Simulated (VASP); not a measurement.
NaCl (rock salt), at 1.04 of the tabulated volume:

```xyz
2
Lattice="0.0000 2.8571 2.8571 2.8571 0.0000 2.8571 2.8571 2.8571 0.0000" Properties=species:S:1:pos:R:3 pbc="T T T"
Na     0.0000     0.0000     0.0000
Cl     2.8571     2.8571     2.8571
```

The lowest empty band near Γ, direction [110], from PBE with spin-orbit coupling in VASP (PAW); its two spin partners are averaged. The gap over the points computed is 4.91 eV, and the next band on that side lies 6.12 eV away at the edge.

Numerical set-up: 400 eV cut-off, 9×9×9 Γ-centred mesh, Gaussian smearing of 0.050 eV, potentials Na_pv Cl.

```csv
distance from the edge in k (1/Å),distance in energy (meV)
0.018,3.1
0.025,5.9
0.035,11.6
0.050,23.6
0.070,45.9
```

Question: Fit E(1 + αE) = ħ²k²/2m* (ħ²/2m0 = 3.810 eV Å²) and predict the row at 0.095 1/Å.

Answer: The rows don't resolve α, so a parabola serves: the electron mass is m* = 0.406 m0, and so 84.7 meV. The run gave 83.8 meV, -0.9 meV from the fit.

Left out are points under 3 meV from the edge, since the levels carry 0.1 meV, and points farther than half the way to the next band.

The compound is NaCl in the rock salt structure. The cell was not relaxed at this level.
